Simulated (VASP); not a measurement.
A cell of HfO$_{2}$ (fluorite) near equilibrium:

```xyz
3
Lattice="0.0000 2.5362 2.5362 2.5362 0.0000 2.5362 2.5362 2.5362 0.0000" Properties=species:S:1:pos:R:3 pbc="T T T"
Hf     0.0000     0.0000     0.0000
O      1.2681     1.2681     1.2681
O      3.8043     3.8043     3.8043
```

The numbers are results of PBE GGA, VASP's PBE PAW potentials (set 64) (plane waves; VASP), not measurements.

Unless said otherwise, spin-orbit coupling is left out, though it shifts the bands of the heavy elements here.

```
run               ΔE (meV/atom)     σxx     σyy    σzz  largest shear component, with its sign (GPa)  largest force (eV/Å)  gap (eV)
----------------  -------------  ------  ------  -----  --------------------------------------------  --------------------  --------
as it is                    0.0   -0.25   -0.25  -0.25                                          0.00                 0.000      3.80
after one change           36.9  -17.58  -17.58  -4.83                                          0.00                 0.000      3.38
```
Stress is in GPa, positive when the cell is compressed; gaps are those on the k-mesh, and 0.00 means metallic.

### Question
Which change was made?
A) biaxial strain of +3.0 % in the xy plane
B) isotropic strain of -4.0 %
C) biaxial strain of -1.5 % in the xz plane
D) isotropic strain of -0.5 %

### Answer
A, biaxial strain of +3.0 % in the xy plane

The compound is HfO2 in the fluorite structure, the high-temperature cubic form, which is unstable at 0 K; the monoclinic form is the stable one.
